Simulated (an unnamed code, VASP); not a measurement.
**MoSO: VASP beside the unnamed code**

One calculation is typed for both programs; each brings its own data sets. How far apart do they land? Of the first pair: The structure shown is the start of the unnamed-code relaxation below; VASP solves that cell, so the two are compared at the walk's first step.

Main program and level: unnamed code; plane waves, with VASP 6.6.1 beside it; PBEsol.

## 1. The structure

The cell holds 3 atoms: 1 Mo, 1 O and 1 S. Cell: a = 3.523 Å, b = 3.523 Å, c = 32.900 Å, α = 90.0°, β = 90.0°, γ = 120.0°. Vacuum lies along c.

## 2. The unnamed code: relaxation, PBEsol

The unnamed code runs on its PAW soft_1 files.

The two programs are compared at the cell with which this relaxation starts, whose forces are those of its first step.

Input file input.yaml:

```yaml
crystal:
  lattice:
    - [3.5227289, 0.0, 0.0]
    - [-1.76136445, 3.050772718, 0.0]
    - [0.0, 0.0, 32.9]
  atoms:
    - { symbol: Mo, position: [0.0, 0.0, 0.5] }
    - { symbol: O, position: [0.3333333333, 0.6666666667, 0.5435081676] }
    - { symbol: S, position: [0.6666666667, 0.3333333333, 0.4564918324] }
  periodic: [true, true, false]
kpoints:
  mp_grid: { grid: [9, 9, 1] }
hamiltonian:
  xc: pbesol
  pseudopotentials: { kind: paw, paw: { folder: soft_1 }, xc_functional: pbe }
scf:
  occupations: { method: fermi_dirac, width: 0.02 }
relax:
  f_tol: 0.01
  max_steps: 100
  cell: {}
```

On the command line:

```console
> dft run input.yaml --threads 8 --pin off --max-ram 17510MiB --backend cpu --events-out ev --progress --plain --runs-dir out
```

Numbers of over 12 decimals in the logs are rounded to 6 here.

The log of the run:

```text
Engine: dft, aarch64-unknown-linux-gnu
Pseudopotentials: kind: paw
Pseudopotential: Mo, paw, valence charge 14, recommended cutoff 420 eV (normal), soft_1/Mo.paw
Pseudopotential: O, paw, valence charge 6, recommended cutoff 420 eV (normal), soft_1/O.paw
Pseudopotential: S, paw, valence charge 6, recommended cutoff 420 eV (normal), soft_1/S.paw
Functional definition: PBEsol
  exchange = pbesol_x
  correlation = pbesol_c
Crystal: 3 atoms, lattice volume = 353.578 Å³
Basis set: ecut = 420 eV, 6847 PW (Γ), exchange–correlation on 48×48×450 points (8 copies of the dense FFT grid, shifted against one another)
Bands: 17, of which v1, the nominal top of the filled ones, is band 13 counted from 1 (12 counted from 0)
Symmetry: 6 space group operations
Space group: P3m1 (ITA 156), of the structure as read, at distance tolerance 7.1e-5 Å
k-points: 12 of 81 (time reversal used)
Non-local potential: Mo, projectors of the file, l = 0: 3, l = 1: 2, l = 2: 2, l = 3: 1
Non-local potential: O, projectors of the file, l = 0: 2, l = 1: 2, l = 2: 1
Non-local potential: S, projectors of the file, l = 0: 2, l = 1: 2, l = 2: 1
PAW form: soft (Blöchl's): semilocal exchange-correlation on the pseudo side does not see the compensation charge
PAW frozen core: Mo, regenerated for the run's functional, and the local potential with it (the file was generated under x = pbe(κ = 0.804, μ = 0.219515), c = pbe(β = 0.066725))
PAW frozen core: O, regenerated for the run's functional, and the local potential with it (the file was generated under x = pbe(κ = 0.804, μ = 0.219515), c = pbe(β = 0.066725))
PAW frozen core: S, regenerated for the run's functional, and the local potential with it (the file was generated under x = pbe(κ = 0.804, μ = 0.219515), c = pbe(β = 0.066725))
PAW one-centre angular grid: Mo, 590 points (default); XC on 64 Gauss nodes
PAW one-centre angular grid: O, 110 points (default); XC on 64 Gauss nodes
PAW one-centre angular grid: S, 110 points (default); XC on 64 Gauss nodes
Initial density: superposition of atomic densities (neutral atoms: chi_scale 0, normalization atom)
Initial wavefunctions: pseudopotential atomic-orbital guess
Functional: x = pbesol(κ = 0.804, μ = 0.123457), c = pbesol(β = 0.046)
SCF iter   1: F=—  HF=-6345.792603 eV  |F-HF|=—  |Δ(HF+E_count)|=         —  Δρ=6.32e-2  dr2=2.54e1  ethr=3.10e-3  ⟨swp⟩=14.4  Hψ=1917  notcnv=0
preconditioner: auto → LDOS  [insulator: Δε(μ)=0.139 eV  Ē_g=7.452 eV  σ=0.020 eV  W_gap=0.85  n_scr=18 (ndim 8)  ℏωp=7.9 eV  f_vac=0.801  D(μ)=1.10/eV (n_scr^D=6)  ε∞_Penn≈2.1  β→1.0]
SCF iter   2: F=—  HF=-6370.326348 eV  |F-HF|=—  |Δ(HF+E_count)|=    2.45e1  Δρ=2.00e-1  dr2=3.22e2  ethr=3.10e-3  ⟨swp⟩=8.4  Hψ=1036  notcnv=0  defer=2  recentre
SCF iter   3: F=—  HF=-6342.512538 eV  |F-HF|=—  |Δ(HF+E_count)|=    2.78e1  Δρ=3.53e-2  dr2=9.59e0  ethr=3.10e-3  ⟨swp⟩=5.2  Hψ=804  notcnv=0
SCF iter   4: F=—  HF=-6341.086117 eV  |F-HF|=—  |Δ(HF+E_count)|=    1.43e0  Δρ=1.30e-2  dr2=8.05e-1  ethr=3.10e-3  ⟨swp⟩=4.1  Hψ=609  notcnv=0
SCF iter   5: F=—  HF=-6341.029107 eV  |F-HF|=—  |Δ(HF+E_count)|=   5.70e-2  Δρ=1.04e-2  dr2=8.29e-1  ethr=3.09e-3  ⟨swp⟩=3.2  Hψ=553  notcnv=0
SCF iter   6: F=—  HF=-6340.947734 eV  |F-HF|=—  |Δ(HF+E_count)|=   8.14e-2  Δρ=3.47e-3  dr2=9.57e-2  ethr=3.09e-3  ⟨swp⟩=2.9  Hψ=319  notcnv=0
SCF iter   7: F=—  HF=-6340.942255 eV  |F-HF|=—  |Δ(HF+E_count)|=   5.48e-3  Δρ=3.02e-3  dr2=7.58e-2  ethr=3.68e-4  ⟨swp⟩=3.3  Hψ=489  notcnv=0
SCF iter   8: F=—  HF=-6340.938280 eV  |F-HF|=—  |Δ(HF+E_count)|=   3.98e-3  Δρ=8.63e-4  dr2=4.88e-3  ethr=2.91e-4  ⟨swp⟩=2.2  Hψ=271  notcnv=0
SCF iter   9: F=—  HF=-6340.938292 eV  |F-HF|=—  |Δ(HF+E_count)|=   1.26e-5  Δρ=1.07e-3  dr2=3.11e-3  ethr=1.88e-5  ⟨swp⟩=2.9  Hψ=434  notcnv=0
SCF iter  10: F=—  HF=-6340.937516 eV  |F-HF|=—  |Δ(HF+E_count)|=   7.77e-4  Δρ=3.03e-4  dr2=9.06e-4  ethr=1.20e-5  ⟨swp⟩=3.0  Hψ=449  notcnv=0
SCF iter  11: F=—  HF=-6340.937465 eV  |F-HF|=—  |Δ(HF+E_count)|=   5.12e-5  Δρ=7.74e-5  dr2=3.96e-5  ethr=3.48e-6  ⟨swp⟩=1.7  Hψ=261  notcnv=0
SCF iter  12: F=—  HF=-6340.937448 eV  |F-HF|=—  |Δ(HF+E_count)|=   1.64e-5  Δρ=2.44e-5  dr2=1.89e-6  ethr=1.52e-7  ⟨swp⟩=2.6  Hψ=342  notcnv=0
SCF iter  13: F=-6340.937448 eV  HF=-6340.937448 eV  |F-HF|=2.46e-8  |Δ(HF+E_count)|=   9.98e-9  Δρ=3.92e-6  dr2=7.16e-8  ethr=3.85e-10  ⟨swp⟩=6.8  Hψ=1335  notcnv=0
SCF 1 converged in 13 iterations: F = -6340.937448 eV  dr2 = 7.16e-8
  greatest PAW one-centre occupation: 0.999 electrons in one spin orbital (limit 2), on the Mo atom at site 0 (counted from 0), in its partial waves of l = 0
[...]
iter 1 solved again at ethr=5.52e-7 eV; its pass at ethr=3.10e-3 eV (dr2=1.43e-4 eV) is discarded
SCF iter   1: F=—  HF=-6344.056308 eV  |F-HF|=—  |Δ(HF+E_count)|=         —  Δρ=1.86e-4  dr2=1.17e-5  ethr=5.52e-7  ⟨swp⟩=6.4  Hψ=3379  notcnv=0
preconditioner: auto → Resta (q_TF=auto, 1.863 Å⁻¹)  ε∞=2.1  [insulator: Δε(μ)=0.371 eV  Ē_g=9.304 eV  σ=0.020 eV  W_gap=1.00  n_scr=18 (ndim 8)  ℏωp=9.8 eV  f_vac=0.810  D(μ)=0.00/eV (n_scr^D=0)  ε∞_Penn≈2.1  vacuum switching on, ρ_ref=6.3e-3 e/Å³]
SCF iter   2: F=—  HF=-6344.056311 eV  |F-HF|=—  |Δ(HF+E_count)|=   2.56e-6  Δρ=9.34e-5  dr2=8.65e-6  ethr=4.51e-8  ⟨swp⟩=3.1  Hψ=397  notcnv=0
SCF iter   3: F=—  HF=-6344.056314 eV  |F-HF|=—  |Δ(HF+E_count)|=   3.78e-6  Δρ=7.36e-5  dr2=2.00e-5  ethr=3.33e-8  ⟨swp⟩=2.6  Hψ=351  notcnv=0  recentre
SCF iter   4: F=—  HF=-6344.056311 eV  |F-HF|=—  |Δ(HF+E_count)|=   3.19e-6  Δρ=1.74e-5  dr2=3.35e-6  ethr=3.33e-8  ⟨swp⟩=3.3  Hψ=378  notcnv=0
SCF iter   5: F=—  HF=-6344.056311 eV  |F-HF|=—  |Δ(HF+E_count)|=   1.38e-7  Δρ=6.41e-6  dr2=4.51e-8  ethr=1.29e-8  ⟨swp⟩=2.4  Hψ=302  notcnv=0
SCF iter   6: F=—  HF=-6344.056290 eV  |F-HF|=—  |Δ(HF+E_count)|=   2.15e-5  Δρ=2.28e-6  dr2=1.33e-8  ethr=1.74e-10  ⟨swp⟩=3.8  Hψ=499  notcnv=0
SCF iter   7: F=—  HF=-6344.056290 eV  |F-HF|=—  |Δ(HF+E_count)|=  3.37e-10  Δρ=7.64e-7  dr2=5.04e-9  ethr=5.13e-11  ⟨swp⟩=3.8  Hψ=428  notcnv=0
SCF iter   8: F=—  HF=-6344.056290 eV  |F-HF|=—  |Δ(HF+E_count)|=  4.35e-10  Δρ=3.81e-7  dr2=1.17e-9  ethr=1.94e-11  ⟨swp⟩=1.9  Hψ=274  notcnv=0
SCF iter   9: F=-6344.056290 eV  HF=-6344.056290 eV  |F-HF|=9.09e-12  |Δ(HF+E_count)|=  1.26e-10  Δρ=3.77e-8  dr2=1.22e-11  ethr=1.00e-12  ⟨swp⟩=10.2  Hψ=1742  notcnv=0
SCF 9 converged in 9 iterations: F = -6344.056290 eV  dr2 = 1.22e-11
relax step   9: F+E_penalty+E_count = -6344.05628987 eV  Δ(F+E_penalty+E_count) = +4.287e-3 eV  max|allowed force component| = 4.320e-3 eV/Å  Δτ_max = 0.0000 Å  P = -0.092 N/m  Ω = 256.117 Å³  fix = [c, alpha, beta]  reactions: c -0.000 N/m  stress off target by 9.22e-2 N/m on what of the cell is left free  SCF on the basis re-selected at this cell (its energy is not comparable with the rows above)  (9 SCF iters)
[...]
relax step  10: F+E_penalty+E_count = -6344.05640722 eV  Δ(F+E_penalty+E_count) = -1.174e-4 eV  max|allowed force component| = 2.788e-3 eV/Å  Δτ_max = 0.0014 Å  P = +0.024 N/m  Ω = 255.688 Å³  energy of the carried Pulay correction = +8.787e-5 eV  fix = [c, alpha, beta]  reactions: c +0.000 N/m  (6 SCF iters, dr2 threshold 1.29e-8 eV, accepted)
[...]
relax step  11: F+E_penalty+E_count = -6344.05629744 eV  Δ(F+E_penalty+E_count) = +1.098e-4 eV  max|allowed force component| = 2.707e-3 eV/Å  Δτ_max = 0.0000 Å  P = +0.022 N/m  Ω = 255.688 Å³  fix = [c, alpha, beta]  reactions: c +0.000 N/m  stress off target by 2.17e-2 N/m on what of the cell is left free  SCF on the basis re-selected at this cell (its energy is not comparable with the rows above)  (9 SCF iters)
basis re-selected at this cell: Δ(F+E_penalty+E_count) = +1.098e-4 eV, ΔP = -0.002 N/m vs the last step (what re-selecting the basis moved, of the pressure what is left beyond the Pulay correction that the steps carried, after the strain that the cell walked since its last selection, with what the two solves' SCF thresholds leave and, on support functions, any second-order correction that the steps lacked; it is no m [...]
SCF converged after 9 iterations
Free energy (F): -6344.056297 eV
Harris-Foulkes:  -6344.056297 eV  (|F-HF|=2.73e-11)
Internal energy: -6344.056296 eV  (E = F + TS)
E sigma→0 (E₀):  -6344.056297 eV
Entropy (-TS):   -0.000002 eV (-0.001 meV/atom)
Fermi energy:    -5.509721 eV
--- Per-component energies (eV) ---
  E_band       = -609.255698
  E_kinetic    = 695.658297
  E_local      = -56569.270246  (includes V_loc(G=0)·N_el)
  E_nonlocal   = 236.684031
  E_hartree    = 27815.998299
  E_xc         = -333.634158
  E_vxc        = -392.108355  (∫ρ·V_xc dr)
  E_paw        = -3902.420595  (= ΣΔE_a)
  E_vpaw       = -212.216828  (= ΣTr[D̂ρ^β])
  E_aug_tail   = 0.000816  (compensation charges beyond the density's cutoff)
  E_ewald      = 25712.620723
  E_core_change = 0.306537  (= ΣΔE_core)
  E_smearing   = -0.000002  (= −TS)
  E_closure    = -0.000000  (closes the sum)
  Σ components = -6344.056297   (vs F -6344.056297, Δ=0.00e0)
--- Forces (eV/Å), atoms counted from 1 ---
  atom   1  Mo    -0.00000000    -0.00000000    -0.00270749
  atom   2  O      0.00000000    -0.00000000     0.00233195
  atom   3  S      0.00000000    -0.00000000     0.00037541
  max |Σ_I F_I| component: 1.35e-7 eV/Å
--- 2D stress c σ (N/m, compression-positive) ---
        0.021700      -0.000000       0.000000
       -0.000000       0.021700       0.000000
        0.000000       0.000000       0.000000
  P = ½ c Tr σ = 0.0217 N/m
--- Relaxed structure (9 steps of the walk, 9 accepted, 2 SCFs on fresh bases) ---
  F+E_penalty+E_count = -6344.05629744 eV   max|allowed force component| = 2.707e-3 eV/Å   (the final SCF, on the basis selected at the relaxed cell)
  cell:  # Å, volume = 255.6879 Å³
    - [2.995655, 0, 0]
    - [-1.497828, 2.594313, 0]
    - [0, 0, 32.9]
  atoms:
    - { symbol: Mo, position: [0, 0, 0.505696] }
    - { symbol: O, position: [0.333333, 0.666667, 0.538943] }
    - { symbol: S, position: [0.666667, 0.333333, 0.455361] }
```

Elapsed: 13 s, on 8 threads of Arm Neoverse V1, shared host; peak memory 0.7 GiB.

Reading the cycles: dr2 is the Hartree energy of the density residual (eV), the measure of convergence; HF is the Harris–Foulkes estimate of the energy, which meets the free energy F at convergence.

## 3. VASP: single point, PBEsol, start cell, pair 1

The same cell, functional, mesh and smearing now go to VASP, with its own data sets.

Lines of VASP's logs that name or quote its potential files are left out.

Input file INCAR:

```
SYSTEM = MoSO
PREC = Accurate
ENCUT = 520
EDIFF = 1E-06
NELM = 120
ISMEAR = -1
SIGMA = 0.02
LREAL = .FALSE.
ALGO = Normal
GGA = PS
NBANDS = 19
LASPH = .TRUE.
LORBIT = 11
LWAVE = .FALSE.
LCHARG = .FALSE.
ISIF = 2
LDIPOL = .TRUE.
IDIPOL = 3
DIPOL = 0.5 0.5 0.5
LVHAR = .TRUE.
GGA_COMPAT = .FALSE.
NELMDL = -8
```

Input file POSCAR:

```
MoSO
1.0
    3.5227290000      0.0000000000      0.0000000000
   -1.7613640000      3.0507730000      0.0000000000
    0.0000000000      0.0000000000     32.9000000000
Mo O S
1 1 1
Direct
    0.0000000000      0.0000000000      0.5000000000
    0.3333331294      0.6666664481      0.5435081763
    0.6666664228      0.3333332241      0.4564918237
```

Input file KPOINTS:

```
Automatic mesh
0
Gamma
9 9 1
0 0 0
```

Potentials, in the order of the species: Mo_sv, O and S (PBE family, release 64).

On the command line:

```console
> mpirun -np 1 vasp_std
```

The log of the run:

```text
[banner, memory and clock lines left out]
running    1 mpi-ranks, on    1 nodes
 distrk:  each k-point on    1 cores,    1 groups
 distr:  one band on    1 cores,    1 groups

 POSCAR found type information on POSCAR MoO S
 POSCAR found :  3 types and       3 ions
|                                                                             |
|               ----> ADVICE to this user running VASP <----                  |
|                                                                             |
|     You enforced a specific xc type in the INCAR file but a different       |
|     [... a line on the potential file left out ...]
|     I HOPE YOU KNOW WHAT YOU ARE DOING!                                     |
|                                                                             |

 LDA part: xc-table for (Slater+PW92), standard interpolation
 POSCAR, INCAR and KPOINTS ok, starting setup
 FFT: planning ... GRIDC
 FFT: planning ... GRID_SOFT
 FFT: planning ... GRID
 WAVECAR not read
 entering main loop
       N       E                     dE             d eps       ncg     rms          rms(c)
DAV:   1     0.151505737204E+03    0.15151E+03   -0.12268E+04   648   0.984E+02
DAV:   2    -0.628909151293E+01   -0.15779E+03   -0.15372E+03   656   0.207E+02
DAV:   3    -0.260922521509E+02   -0.19803E+02   -0.19640E+02   613   0.678E+01
DAV:   4    -0.265034098691E+02   -0.41116E+00   -0.40706E+00   628   0.990E+00
DAV:   5    -0.265094336851E+02   -0.60238E-02   -0.60112E-02   596   0.112E+00
DAV:   6    -0.265095567974E+02   -0.12311E-03   -0.12307E-03   609   0.160E-01
DAV:   7    -0.265095611668E+02   -0.43694E-05   -0.43693E-05   596   0.274E-02
DAV:   8    -0.265095613468E+02   -0.17999E-06   -0.17943E-06   609   0.527E-03    0.166E+01
DAV:   9    -0.268993067878E+02   -0.38975E+00   -0.68706E+01   486   0.418E+01    0.248E+01
DAV:  10    -0.229115452972E+02    0.39878E+01   -0.93084E+01   576   0.289E+01    0.672E+00
DAV:  11    -0.217428710613E+02    0.11687E+01   -0.37308E+00   588   0.119E+01    0.229E+00
DAV:  12    -0.216734216947E+02    0.69449E-01   -0.78855E-01   512   0.493E+00    0.198E+00
DAV:  13    -0.216532058467E+02    0.20216E-01   -0.37624E-02   572   0.128E+00    0.117E+00
DAV:  14    -0.216444043861E+02    0.88015E-02   -0.51130E-02   507   0.120E+00    0.246E-01
[...]
DAV:  21    -0.216451626728E+02   -0.76429E-04   -0.21668E-05   570   0.157E-02    0.676E-03
DAV:  22    -0.216452007481E+02   -0.38075E-04   -0.66032E-06   500   0.931E-03    0.264E-03
DAV:  23    -0.216452171954E+02   -0.16447E-04   -0.85710E-07   423   0.427E-03    0.229E-03
DAV:  24    -0.216452237560E+02   -0.65606E-05   -0.19630E-07   388   0.185E-03    0.108E-03
DAV:  25    -0.216452271529E+02   -0.33969E-05   -0.37200E-07   413   0.246E-03    0.773E-04
DAV:  26    -0.216452286602E+02   -0.15072E-05   -0.41468E-08   342   0.824E-04    0.320E-04
DAV:  27    -0.216452298806E+02   -0.12204E-05   -0.18320E-08   343   0.405E-04    0.169E-04
DAV:  28    -0.216452305204E+02   -0.63984E-06   -0.93088E-09   318   0.382E-04
   1 F= -.21645231E+02 E0= -.21641402E+02  d E =-.765673E-02
```

[end of part 1 of 2]

[Lines on the potential files, build, host, timing and source positions are cut from VASP's logs without a mark.]

[Logs are printed without paths, hosts, clocks, repeated set-up lines and the standing remarks that a program may print on its own settings, such as how far it seeks lower states.]

[Hosts, paths, dates, database ids (printed as entryN), source tags and the programs' standing remarks are cut or masked in the printed files.]

[VASP runs that did not converge can be left out without a line of their own.]
